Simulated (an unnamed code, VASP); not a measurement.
# KMgCO3F in two plane-wave programs

One calculation is typed for both programs; each brings its own data sets. How far apart do they land? The cell is generated by rule, not measured, and may not be a known phase. The cell is taken from a series of runs on this material, whose earlier steps may have relaxed, scaled, displaced or heated it; both programs get it as it stands.

Main program and level: unnamed code; plane waves, with VASP 6.6.1 beside it; PBEsol.

### Step 1. The structure

The structure is hexagonal, space group P-6 (No. 174). The conventional cell has a = 5.118 Å, b = 5.118 Å, c = 3.987 Å, α = 90.00°, β = 90.00°, γ = 120.00°. Nearest to K lie 6 O at 2.74 Å and 3 F at 2.96 Å. Nearest to Mg lie 2 F at 1.99 Å and 3 O at 2.02 Å. Nearest to C lie 3 O at 1.29 Å. Nearest to O lie 1 C at 1.29 Å and 1 Mg at 2.02 Å and 2 K at 2.74 Å. Nearest to F lie 2 Mg at 1.99 Å and 3 K at 2.96 Å. Farther neighbours and most contacts between anions are not listed.

Structure file:

```xyz
7
Lattice="5.1184 0.0000 0.0000 -2.5592 4.4327 0.0000 0.0000 0.0000 3.9875" Properties=species:S:1:pos:R:3 pbc="T T T"
K     0.0000    0.0000    0.0000
Mg    2.5592    1.4776    1.9937
C     0.0000    2.9551    1.9937
O     0.5598    1.7942    1.9937
O    -1.2853    3.0508    1.9937
O     0.7255    4.0204    1.9937
F     2.5592    1.4776    0.0000
```

### Step 2. VASP: relaxation of cell and atoms, PBEsol, pair 1

The relaxed volume is the usual yardstick between codes: in a stiff, nearly cubic crystal its relative difference is about their pressure difference at one cell divided by the bulk modulus.

Lines of VASP's logs that name or quote its potential files are left out.

INCAR reads:

```
SYSTEM = KMgCO3F
PREC = Accurate
ENCUT = 600
EDIFF = 1E-07
NELM = 120
ISMEAR = 0
SIGMA = 0.01
LREAL = .FALSE.
ALGO = Normal
GGA = PS
NBANDS = 27
LORBIT = 11
LWAVE = .FALSE.
LCHARG = .FALSE.
ISIF = 3
IBRION = 2
NSW = 80
EDIFFG = -0.005
LASPH = .TRUE.
GGA_COMPAT = .FALSE.
NELMIN = 4
EFERMI = MIDGAP
KPAR = 4
```

POSCAR reads:

```
KMgCO3F
1.0
    5.1184240000      0.0000000000      0.0000000000
   -2.5592120000      4.4326850000      0.0000000000
    0.0000000000      0.0000000000      3.9874770000
K Mg C O F
1 1 1 3 1
Direct
    0.0000000000      0.0000000000      0.0000000000
    0.6666666667      0.3333333333      0.5000000000
    0.3333333333      0.6666666667      0.5000000000
    0.3117439329      0.4047600783      0.5000000000
    0.0930161453      0.6882560671      0.5000000000
    0.5952399217      0.9069838547      0.5000000000
    0.6666666667      0.3333333333      0.0000000000
```

KPOINTS reads:

```
Automatic mesh
0
Gamma
6 6 6
0 0 0
```

The projector-augmented-wave data sets are K_sv, Mg, C, O and F (PBE family, release 64).

On the command line:

```
$ mpirun -np 4 vasp_std
```

Numbers of over 12 decimals in the logs are rounded to 6 here.

Output:

```text
[banner, memory and clock lines left out]
running    4 mpi-ranks, on    1 nodes
 distrk:  each k-point on    1 cores,    4 groups
 distr:  one band on    1 cores,    1 groups

 POSCAR found type information on POSCAR K MgC O F
 POSCAR found :  5 types and       7 ions
|                                                                             |
|               ----> ADVICE to this user running VASP <----                  |
|                                                                             |
|     You enforced a specific xc type in the INCAR file but a different       |
|     [... a line on the potential file left out ...]
|     I HOPE YOU KNOW WHAT YOU ARE DOING!                                     |
|                                                                             |

 LDA part: xc-table for (Slater+PW92), standard interpolation
 POSCAR, INCAR and KPOINTS ok, starting setup
 FFT: planning ... GRIDC
 FFT: planning ... GRID_SOFT
 FFT: planning ... GRID
 WAVECAR not read
 entering main loop
       N       E                     dE             d eps       ncg     rms          rms(c)
DAV:   1     0.305580380530E+03    0.30558E+03   -0.23151E+04  1728   0.158E+03
DAV:   2    -0.310889593789E+02   -0.33667E+03   -0.32832E+03  2103   0.366E+02
DAV:   3    -0.497087830284E+02   -0.18620E+02   -0.18558E+02  2200   0.874E+01
DAV:   4    -0.502658672651E+02   -0.55708E+00   -0.55650E+00  2978   0.119E+01
DAV:   5    -0.502681518984E+02   -0.22846E-02   -0.22845E-02  2177   0.840E-01    0.130E+01
DAV:   6    -0.462999225660E+02    0.39682E+01   -0.14971E+01  1869   0.244E+01    0.533E+00
DAV:   7    -0.462328540669E+02    0.67068E-01   -0.86182E-01  2204   0.545E+00    0.344E+00
DAV:   8    -0.462085796643E+02    0.24274E-01   -0.20529E-01  2171   0.299E+00    0.647E-01
DAV:   9    -0.462074133611E+02    0.11663E-02   -0.39614E-02  2317   0.116E+00    0.218E-01
DAV:  10    -0.462093122439E+02   -0.18989E-02   -0.44486E-03  2030   0.429E-01    0.104E-01
DAV:  11    -0.462099862915E+02   -0.67405E-03   -0.61981E-04  2092   0.163E-01    0.475E-02
DAV:  12    -0.462101526265E+02   -0.16633E-03   -0.20095E-04  1995   0.985E-02    0.196E-02
DAV:  13    -0.462101635833E+02   -0.10957E-04   -0.27612E-05  2242   0.330E-02    0.615E-03
DAV:  14    -0.462101673511E+02   -0.37679E-05   -0.10612E-05  1905   0.225E-02    0.476E-03
DAV:  15    -0.462101670923E+02    0.25885E-06   -0.19150E-06  2290   0.103E-02    0.935E-04
DAV:  16    -0.462101671581E+02   -0.65781E-07   -0.23173E-07  1662   0.299E-03
   1 F= -.46210167E+02 E0= -.46210167E+02  d E =-.462102E+02
[... from here on, the cycles between the ionic steps are left out ...]
   2 F= -.46192959E+02 E0= -.46192959E+02  d E =0.172081E-01
   3 F= -.46212072E+02 E0= -.46212072E+02  d E =-.190507E-02
   4 F= -.46212072E+02 E0= -.46212072E+02  d E =-.190489E-02
   5 F= -.46212307E+02 E0= -.46212307E+02  d E =-.234499E-03
   6 F= -.46212344E+02 E0= -.46212344E+02  d E =-.271991E-03
   7 F= -.46212344E+02 E0= -.46212344E+02  d E =-.272221E-03
   8 F= -.46212359E+02 E0= -.46212359E+02  d E =-.145397E-04
   9 F= -.46212361E+02 E0= -.46212361E+02  d E =-.170189E-04
  10 F= -.46212366E+02 E0= -.46212366E+02  d E =-.439340E-05
  11 F= -.46212371E+02 E0= -.46212371E+02  d E =-.958743E-05
  12 F= -.46212391E+02 E0= -.46212391E+02  d E =-.295360E-04
 curvature:  -1.57 expect dE=-0.573E-04 dE for cont linesearch -0.106E-04
 ZBRENT: increasing intervall
 opt :   1.0070  next Energy=   -46.212412 (dE=-0.509E-04)
 bond charge predicted
       N       E                     dE             d eps       ncg     rms          rms(c)
DAV:   1    -0.462124470776E+02   -0.56190E-04   -0.34528E-02  1728   0.122E+00    0.676E-02
DAV:   2    -0.462124378168E+02    0.92607E-05   -0.56038E-04  2036   0.150E-01    0.347E-02
DAV:   3    -0.462124170053E+02    0.20812E-04   -0.22009E-05  2311   0.371E-02    0.157E-02
DAV:   4    -0.462124126711E+02    0.43342E-05   -0.71935E-06  2121   0.199E-02    0.389E-03
DAV:   5    -0.462124125468E+02    0.12428E-06   -0.58417E-07  2525   0.504E-03    0.182E-03
DAV:   6    -0.462124124435E+02    0.10328E-06   -0.68859E-08  1358   0.207E-03    0.593E-04
DAV:   7    -0.462124124225E+02    0.21021E-07   -0.15118E-08   981   0.943E-04
  13 F= -.46212412E+02 E0= -.46212412E+02  d E =-.511337E-04
 curvature:  -3.17 expect dE=-0.195E-04 dE for cont linesearch -0.174E-05
 trial: gam=-0.08158 g(F)=  0.356E-05 g(S)=  0.259E-05 ort = 0.174E-04 (trialstep = 0.238E+00)
 search vector abs. value=  0.699E-05
 reached required accuracy - stopping structural energy minimisation
```

Parts of OUTCAR (step 2):

```text
ion  position               nearest neighbor table
   1  0.000  0.000  0.000-   4 2.74   4 2.74   5 2.74   5 2.74   6 2.74   6 2.74   2 3.56   2 3.56
                             2 3.56   2 3.56   2 3.56   2 3.56
   2  0.667  0.333  0.500-   7 1.99   7 1.99   6 2.02   5 2.02   4 2.02   1 3.56   1 3.56   1 3.56
                             1 3.56   1 3.56   1 3.56
   3  0.333  0.667  0.500-   4 1.29   6 1.29   5 1.29
   4  0.312  0.405  0.500-   3 1.29   2 2.02   1 2.74   1 2.74
   5  0.093  0.688  0.500-   3 1.29   2 2.02   1 2.74   1 2.74
   6  0.595  0.907  0.500-   3 1.29   2 2.02   1 2.74   1 2.74
   7  0.667  0.333  0.000-   2 1.99   2 1.99

  LATTYP: Found a hexagonal cell.
 ALAT       =     5.1184240000
 C/A-ratio  =     0.7790439010

 Subroutine GETGRP returns: Found  6 space group operations
 (whereof  6 operations were pure point group operations)

The static configuration has the point symmetry C_3h.

 Found     32 irreducible k-points:

   k-points           NKPTS =     32   k-points in BZ     NKDIM =     32   number of bands    NBANDS=     27

   dimension x,y,z NGX =    42 NGY =   42 NGZ =   32
   dimension x,y,z NGXF=    84 NGYF=   84 NGZF=   64

   ENCUT  =  600.0 eV  44.10 Ry    6.64 a.u.  10.22 10.22  7.96*2*pi/ulx,y,z

   NELECT =      40.0000    total number of electrons

 k-points in reciprocal lattice and weights: Automatic mesh
   0.00000000  0.00000000  0.00000000       0.005
   0.16666667 -0.00000000  0.00000000       0.028
   0.33333333  0.00000000  0.00000000       0.028
   0.50000000  0.00000000  0.00000000       0.014
   0.16666667  0.16666667  0.00000000       0.028
   0.33333333  0.16666667  0.00000000       0.028
  -0.33333333  0.50000000  0.00000000       0.028
   0.33333333  0.33333333  0.00000000       0.009
   0.00000000  0.00000000  0.16666667       0.009
[...]
-0.33333333  0.50000000  0.50000000       0.028
   0.33333333  0.33333333  0.50000000       0.009

 average (electrostatic) potential at core
       1 -34.2682       2 -38.1800       3 -56.3737       4 -73.9067       5 -73.9067
       6 -73.9067       7 -77.2714

 E-fermi :   2.4835

 k-point     1 :       0.0000    0.0000    0.0000
  band No.  band energies     occupation
    ...
     16      -1.4230      2.00000
     17      -1.4230      2.00000
     18      -1.2237      2.00000
     19      -1.2237      2.00000
     20      -0.6758      2.00000
     21       5.0096      0.00000
     22       6.2174      0.00000
     23       8.5155      0.00000
     24       9.2055      0.00000
     25       9.2055      0.00000
    ...

 k-point     2 :       0.1667   -0.0000    0.0000
  band No.  band energies     occupation
    ...
     16      -1.6366      2.00000
     17      -1.4946      2.00000
     18      -1.2193      2.00000
     19      -1.1767      2.00000
     20      -0.5155      2.00000
     21       5.3524      0.00000
     22       6.1707      0.00000
     23       8.5903      0.00000
     24       8.9970      0.00000
     25       9.2053      0.00000
    ...

 k-point     3 :       0.3333    0.0000    0.0000
  band No.  band energies     occupation
    ...
     16      -1.9967      2.00000
     17      -1.5933      2.00000
     18      -1.2125      2.00000
     19      -1.0810      2.00000
     20      -0.2343      2.00000
     21       6.0727      0.00000
     22       6.1422      0.00000
     23       8.2318      0.00000
     24       8.8906      0.00000
     25       9.2721      0.00000
    ...

  Total       -0.0003943     -0.0003943      0.0193641      0.0000000     -0.0000000      0.0000000
  in kB       -0.0069941     -0.0069941      0.3434417      0.0000007     -0.0000000      0.0000000
  external PRESSURE =       0.1098178 kB  Pullay stress =       0.0000000 kB

  energy-cutoff  :      600.00
  volume of cell :       90.33
      direct lattice vectors                 reciprocal lattice vectors
     5.121488589 -0.000000008 -0.000000000     0.195255732  0.112730954  0.000000000
    -2.560744288  4.435339016  0.000000000     0.000000000  0.225461909  0.000000000
    -0.000000000 -0.000000000  3.976788540    -0.000000000 -0.000000000  0.251459184

 POSITION                                       TOTAL-FORCE (eV/Angst)
 -----------------------------------------------------------------------------------
      0.00000      0.00000      0.00000         0.000000     -0.000000      0.000000
      2.56074      1.47845      1.98839         0.000000     -0.000000      0.000000
      0.00000      2.95689      1.98839         0.000000     -0.000000      0.000000
      0.56592      1.79424      1.98839         0.001805      0.004622      0.000000
     -1.28985      3.04812      1.98839         0.003100     -0.003874     -0.000000
      0.72393      4.02833      1.98839        -0.004905     -0.000748     -0.000000
      2.56074      1.47845      0.00000        -0.000000     -0.000000      0.000000
 -----------------------------------------------------------------------------------
    total drift:                                0.000009     -0.000002     -0.000000

  FREE ENERGIE OF THE ION-ELECTRON SYSTEM (eV)
  ---------------------------------------------------
  free  energy   TOTEN  =       -46.2124124225 eV

  energy  without entropy=      -46.2124124225  energy(sigma->0) =      -46.21241242

 reached required accuracy - stopping structural energy minimisation

 total charge
# of ion       s       p       d       tot
------------------------------------------
    1        1.956   5.580   0.031   7.567
    2        0.139   0.162   0.072   0.373
    3        0.846   1.701   0.000   2.547
    4        1.555   3.609   0.000   5.164
    5        1.555   3.609   0.000   5.164
    6        1.555   3.609   0.000   5.164
    7        1.724   4.387   0.000   6.111
--------------------------------------------------
tot          9.328  22.658   0.103  32.089

[... 3 further parts left out ...]
```

The run keeps the 6 symmetry operations of its start, so it cannot find a distortion of lower symmetry.

(Continued in part 2 of 3.)

[Lines on the potential files, build, host, timing and source positions are cut from VASP's logs without a mark.]

[Logs are printed without paths, hosts, clocks, repeated set-up lines and the standing remarks that a program may print on its own settings, such as how far it seeks lower states.]

[Hosts, paths, dates, database ids (printed as entryN), source tags and the programs' standing remarks are cut or masked in the printed files.]

[VASP runs that did not converge can be left out without a line of their own.]
